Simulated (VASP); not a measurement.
# Cs7MnSn8I24 (a cell with a defect) in VASP: single point with PBEsol

Aim: the single point of Cs7MnSn8I24 (a cell with a defect) with PBEsol.

Everything below comes from runs of VASP 6.6.1. Logs are shortened: lines on timing, memory, paths and dates and some standing lists are left out, and cuts for length are marked.

### Step 1. The cell of the first run

The cell holds a defect, 40 atoms: a = 12.314 Å, b = 12.314 Å, c = 12.314 Å, α = 90.00°, β = 90.00°, γ = 90.00°.

### Step 2. Single point, PBEsol

File INCAR:

```
SYSTEM = Cs7MnSn8I24
PREC = Accurate ; ENCUT = 400
EDIFF = 1E-6 ; ISMEAR = -1
SIGMA = 0.05 ; LREAL = Auto
LASPH = .True. ; NELM = 120
ALGO = Normal ; ISIF = 2
LWAVE = .False. ; LCHARG = .False.
GGA = PS ; ISYM = -1
NBANDS = 204 ; GGA_COMPAT = .False.
```

File KPOINTS:

```
explicit points
1
Reciprocal
  0.25000000   0.25000000   0.25000000 1
```

File POSCAR:

```
Cs7MnSn8I24
1.0
   12.3144620000      0.0000000000      0.0000000000
    0.0000000000     12.3144620000      0.0000000000
    0.0000000000      0.0000000000     12.3144620000
Cs Mn Sn I
7 1 8 24
Direct
    0.9927030000      0.9803100000      0.0067080000
    0.9995750000      0.9989620000      0.5565320000
    0.0012480000      0.4989070000      0.9784500000
    0.9965210000      0.4732350000      0.5241800000
    0.5006200000      0.9939580000      0.9821800000
    0.4929770000      0.9984600000      0.5354900000
    0.5006230000      0.5004590000      0.9638330000
    0.5009410000      0.5024000000      0.2759600000
    0.2460230000      0.2483220000      0.2551720000
    0.2501450000      0.2505720000      0.7561120000
    0.2523960000      0.7511060000      0.2550670000
    0.2501250000      0.7486340000      0.7530140000
    0.7497190000      0.2543320000      0.2554260000
    0.7485400000      0.2503310000      0.7552230000
    0.7560450000      0.7574320000      0.2545680000
    0.7489770000      0.7486600000      0.7519560000
    0.2627380000      0.2771790000      0.0053080000
    0.2283380000      0.2198770000      0.5054050000
    0.2634480000      0.7273020000      0.0043850000
    0.2351770000      0.7836320000      0.5038700000
    0.7373850000      0.2742590000      0.0055430000
    0.7703530000      0.2251040000      0.5052690000
    0.7399090000      0.7339850000      0.0043230000
    0.7691010000      0.7813460000      0.5034450000
    0.9981630000      0.2842170000      0.2407470000
    0.9992480000      0.2458820000      0.7721780000
    0.0034390000      0.7325610000      0.2349460000
    0.9996580000      0.7521620000      0.7697780000
    0.4982140000      0.2947450000      0.2755910000
    0.4994840000      0.2397850000      0.7498010000
    0.5031690000      0.7099650000      0.2711380000
    0.4998270000      0.7569960000      0.7480840000
    0.2716090000      0.9997310000      0.2246610000
    0.2469940000      0.9993280000      0.7807600000
    0.2936060000      0.4996810000      0.2853550000
    0.2386200000      0.4997320000      0.7379750000
    0.7341000000      0.0051200000      0.2263690000
    0.7517050000      0.9995680000      0.7769940000
    0.7084210000      0.5047420000      0.2791430000
    0.7585460000      0.4998050000      0.7410810000
```

Potentials or basis: VASP PAW PBE potentials, release 64 (Cs_sv, Mn_pv, Sn_d, I).

Launch:

```sh
> cat potpaw_PBE.64/Cs_sv/POTCAR potpaw_PBE.64/Mn_pv/POTCAR potpaw_PBE.64/Sn_d/POTCAR potpaw_PBE.64/I/POTCAR > POTCAR
> mpirun -np 1 vasp_std > vasp.out
```

OUTCAR:

```text
SYSTEM = Cs7MnSn8I24
   PREC = Accurate
   ENCUT = 400
   EDIFF = 1E-6
   ISMEAR = -1
   LREAL = Auto
   LASPH = .True.
   NELM = 120
   ISIF = 2
   GGA = PS
   ISYM = -1

 ion  position               nearest neighbor table
   1  0.993  0.980  0.007-
   2  1.000  0.999  0.557-
   3  0.001  0.499  0.978-
   4  0.997  0.473  0.524-
   5  0.501  0.994  0.982-
   6  0.493  0.998  0.535-
   7  0.501  0.500  0.964-
   8  0.501  0.502  0.276-  39 2.56  35 2.56  31 2.56  29 2.56
   9  0.246  0.248  0.255-  25 3.09  33 3.10  17 3.10  18 3.11  29 3.17  35 3.17
  10  0.250  0.251  0.756-  30 3.07  36 3.08  17 3.09  26 3.10  34 3.11  18 3.12
  11  0.252  0.751  0.255-  27 3.08  33 3.09  20 3.10  19 3.10  31 3.14  35 3.16
  12  0.250  0.749  0.753-  36 3.07  32 3.08  28 3.09  20 3.10  34 3.11  19 3.11
  13  0.750  0.254  0.255-  25 3.09  21 3.09  37 3.10  22 3.11  39 3.14  29 3.15
  14  0.749  0.250  0.755-  30 3.07  40 3.08  26 3.09  21 3.10  38 3.10  22 3.11
  15  0.756  0.757  0.255-  27 3.07  37 3.08  24 3.08  23 3.10  31 3.17  39 3.18
  16  0.749  0.749  0.752-  40 3.07  32 3.07  28 3.10  24 3.10  38 3.11  23 3.12
  17  0.263  0.277  0.005-  10 3.09   9 3.10
  18  0.228  0.220  0.505-   9 3.11  10 3.12
  19  0.263  0.727  0.004-  11 3.10  12 3.11
  20  0.235  0.784  0.504-  11 3.10  12 3.10
  21  0.737  0.274  0.006-  13 3.09  14 3.10
  22  0.770  0.225  0.505-  14 3.11  13 3.11
  23  0.740  0.734  0.004-  15 3.10  16 3.12
  24  0.769  0.781  0.503-  15 3.08  16 3.10
  25  0.998  0.284  0.241-  13 3.09   9 3.09
  26  0.999  0.246  0.772-  14 3.09  10 3.10
  27  0.003  0.733  0.235-  15 3.07  11 3.08
  28  1.000  0.752  0.770-  12 3.09  16 3.10
  29  0.498  0.295  0.276-   8 2.56  13 3.15   9 3.17  35 3.57
  30  0.499  0.240  0.750-  14 3.07  10 3.07
  31  0.503  0.710  0.271-   8 2.56  11 3.14  15 3.17
  32  0.500  0.757  0.748-  16 3.07  12 3.08
  33  0.272  1.000  0.225-  11 3.09   9 3.10
  34  0.247  0.999  0.781-  12 3.11  10 3.11
  35  0.294  0.500  0.285-   8 2.56  11 3.16   9 3.17  29 3.57
  36  0.239  0.500  0.738-  12 3.07  10 3.08
  37  0.734  0.005  0.226-  15 3.08  13 3.10
  38  0.752  1.000  0.777-  14 3.10  16 3.11
  39  0.708  0.505  0.279-   8 2.56  13 3.14  15 3.18
  40  0.759  0.500  0.741-  16 3.07  14 3.08

IMPORTANT INFORMATION: All symmetrisations will be switched off!
NOSYMM: (Re-)initialisation of all symmetry stuff for point group C_1.

[... 128 lines left out ...]
   EDIFF  = 0.1E-05   stopping-criterion for ELM
   LREAL  =      T    real-space projection
   EDIFFG = 0.1E-04   stopping-criterion for IOM
   NSW    =      0    number of steps for IOM
   IBRION =     -1    ionic relax: 0-MD 1-quasi-New 2-CG
   NFREE  =      0    steps in history (QN), initial steepest desc. (CG)
   ISIF   =      2    stress and relaxation
   ISYM   =     -1    0-nonsym 1-usesym 2-fastsym
   POTIM  = 0.5000    time-step for ionic-motion
   TEBEG  =    0.0;   TEEND  =   0.0 temperature during run
   PSTRESS=    0.0 pullay stress
   NELECT =     356.0000    total number of electrons
   NUPDOWN=      -1.0000    fix difference up-down
   EMIN   =  10.00;   EMAX   =-10.00  energy-range for DOS
   EFERMI =   0.00;   METHOD = LEGACY
   ISMEAR =    -1;   SIGMA  =   0.05  broadening in eV -4-tet -1-fermi 0-gaus
   EFERMI_NEDOS =   21; number of points for ismear=-14 and -15
   IALGO  =     38    algorithm
   IMIX   =      4    mixing-type and parameters
     AMIX     =   0.40;   BMIX     =  1.00
     AMIX_MAG =   1.60;   BMIX_MAG =  1.00
  volume/ion in A,a.u.               =      46.69       315.05
  Fermi-wavevector in a.u.,A,eV,Ry     =   0.942199  1.780498 12.078426  0.887739
  Thomas-Fermi vector in A             =   2.069785
   LORBIT       =      0    0 simple, 1 ext, 2 COOP (PROOUT), +10 PAW based schemes
   GGA     = PS    functional components
   LHFCALC =     F    Hartree Fock is set to
   AEXX    =    0.0000 exact exchange contribution
   IVDW    =     0    specifies the selected vdW correction
   LEPSILON=     F    determine dielectric tensor
   LRPA    =     F    only Hartree local field effects (RPA)
 non-spin polarized calculation
  energy-cutoff  :      400.00
  volume of cell :     1867.44
 maximum number of plane-waves:     33935
 NGX is ok and might be reduce to    80
   NGX = 41   NGY = 41   NGZ = 41

 number of electron     356.0000089 magnetization

 Free energy of the ion-electron system (eV)
  ---------------------------------------------------
  ext. energy  EPLUGINS =         0.00000000
  ---------------------------------------------------
  free energy    TOTEN  =      -123.40387316 eV

  energy without entropy =     -123.22360679  energy(sigma->0) =     -123.31373997

 E-fermi :   3.4452     XC(G=0):  -7.6849

 val. band max:        3.4311834957   @ k =   0.2500   0.2500   0.2500
 cond. band min:       3.8336243136   @ k =   0.2500   0.2500   0.2500
 fundamental gap:      0.4024408178
 Fermi energy:         3.4451599620

 k-point     1 :       0.2500    0.2500    0.2500
  band No.  band energies     occupation
      1     -43.9623      2.00000
      2     -43.9571      2.00000
      3     -43.3950      2.00000
      4     -19.4479      2.00000
      5     -19.4427      2.00000
      6     -19.4372      2.00000
[... 182 lines left out ...]
    189       4.4137      0.00000
    190       4.4454      0.00000
 [bands above 190 left out]

------------------------ aborting loop because EDIFF is reached ----------------------------------------

  FORCE on cell =-STRESS in cart. coord.  units (eV):
  Direction    XX          YY          ZZ          XY          YZ          ZX
  --------------------------------------------------------------------------------------
  -------------------------------------------------------------------------------------
  Total       -3.9106677     -4.5205497     -3.9833812     -0.5076843     -0.5793674     -0.5849768
  in kB       -3.3551749     -3.8784259     -3.4175598     -0.4355701     -0.4970708     -0.5018835
  external PRESSURE =      -3.5503869 kB  Pullay stress =       0.0000000 kB

 VOLUME and BASIS-vectors are now :
 -----------------------------------------------------------------------------
  energy-cutoff  :      400.00
  volume of cell :     1867.44
      direct lattice vectors                 reciprocal lattice vectors
    12.314462000  0.000000000  0.000000000     0.081205334  0.000000000  0.000000000
     0.000000000 12.314462000  0.000000000     0.000000000  0.081205334  0.000000000
     0.000000000  0.000000000 12.314462000     0.000000000  0.000000000  0.081205334

 POSITION                                       TOTAL-FORCE (eV/Angst)
 -----------------------------------------------------------------------------------
     12.22460     12.07199      0.08261         0.005205     -0.005972     -0.002044
     12.30923     12.30168      6.85339         0.001374      0.001002     -0.002778
      0.01537      6.14377     12.04909        -0.000396      0.000107      0.005241
     12.27162      5.82763      6.45499         0.000236     -0.013870     -0.005082
      6.16487     12.24006     12.09502         0.000043     -0.000198      0.005744
      6.07075     12.29550      6.59427         0.000614     -0.000670     -0.006686
[... 32 lines left out ...]
      8.72382      6.21563      3.43750         0.027363     -0.004495      0.002599
      9.34109      6.15483      9.12601        -0.004892      0.001353     -0.001087
 -----------------------------------------------------------------------------------
    total drift:                                0.002201     -0.009699      0.031486

  FREE ENERGIE OF THE ION-ELECTRON SYSTEM (eV)
  ---------------------------------------------------
  free  energy   TOTEN  =      -123.4038731621 eV

  energy  without entropy=     -123.2236067873  energy(sigma->0) =     -123.31373997
```

stdout:

```text
POSCAR found type information on POSCAR CsMnSnI
 POSCAR found :  4 types and      40 ions
 scaLAPACK will be used
 -----------------------------------------------------------------------------
|                                                                             |
|                                                                             |
|     You enforced a specific xc type in the INCAR file but a different       |
|     I HOPE YOU KNOW WHAT YOU ARE DOING!                                     |
|                                                                             |
 -----------------------------------------------------------------------------

 LDA part: xc-table for (Slater+PW92), standard interpolation
 POSCAR, INCAR and KPOINTS ok, starting setup
 FFT: planning ... GRIDC
 FFT: planning ... GRID_SOFT
 FFT: planning ... GRID
 WAVECAR not read
 entering main loop
```

It took 9.9 min on 1 thread of Intel Xeon Platinum 8488C (Sapphire Rapids), shared host; peak memory 1.1 GiB.

What came out:

* Free energy: -123.4039 eV
* Pressure: -0.4 GPa
* Largest force: 0.028 eV/Å
* Band gap on the k mesh: zero (filled and empty bands touch)

Forces in eV/Å, atoms in the order of the input:
```
Cs   0.005 -0.006 -0.002
Cs   0.001  0.001 -0.003
Cs   0.000  0.000  0.005
Cs   0.000 -0.014 -0.005
Cs   0.000  0.000  0.006
Cs   0.001 -0.001 -0.007
Cs   0.001  0.001 -0.006
Mn   0.004  0.004  0.015
Sn  -0.004 -0.001 -0.004
Sn  -0.001  0.002 -0.001
Sn   0.000  0.000 -0.002
Sn  -0.008  0.003 -0.002
Sn   0.002  0.004 -0.005
Sn   0.006 -0.001  0.000
Sn  -0.003 -0.004 -0.001
Sn   0.003 -0.001  0.001
I   -0.002 -0.004 -0.001
I   -0.002  0.001  0.004
I    0.001  0.000 -0.001
I    0.006  0.001  0.005
I   -0.001  0.006 -0.001
I   -0.005  0.001  0.008
I   -0.001 -0.002 -0.004
I   -0.011  0.002  0.001
I    0.001  0.004  0.005
I   -0.004 -0.002 -0.003
I   -0.001  0.000  0.003
I    0.003 -0.001 -0.005
I   -0.001 -0.026 -0.009
I   -0.001  0.007  0.000
I   -0.001  0.025 -0.011
I    0.003 -0.002  0.008
I   -0.004  0.008  0.000
I   -0.007 -0.002  0.003
I   -0.022 -0.007  0.005
I    0.012 -0.002  0.002
I    0.000  0.004 -0.002
I    0.008  0.003  0.004
I    0.027 -0.004  0.003
I   -0.005  0.001 -0.001
```

Stress tensor (GPa, compression positive):
```
-0.34 -0.04 -0.05
-0.04 -0.39 -0.05
-0.05 -0.05 -0.34
```

Levels at points of the mesh, in eV from the Fermi level:
| k point | band 175 | band 176 | band 177 | band 178 | band 179 | band 180 | band 181 | band 182 | band 183 | band 184 |
| --- | --- | --- | --- | --- | --- | --- | --- | --- | --- | --- |
| (0.25, 0.25, 0.25) | -1.76 | -0.49 | -0.08 | -0.02 | -0.01 | 0.39 | 0.42 | 0.48 | 0.58 | 0.67 |

Caveat: the PAW data sets were made with another functional, which shifts forces and pressure a little; spin-orbit coupling is left out, which moves the levels of the heavy elements; the run has no spin polarisation; semilocal functionals often make such compounds metallic where correlation or magnetic order opens a gap, which also shifts bond lengths. Spin polarisation is off, so any magnetic state and its effect on volume and gap are missing.

The gap in the log of VASP goes by the Fermi energy; the results here count the filled bands.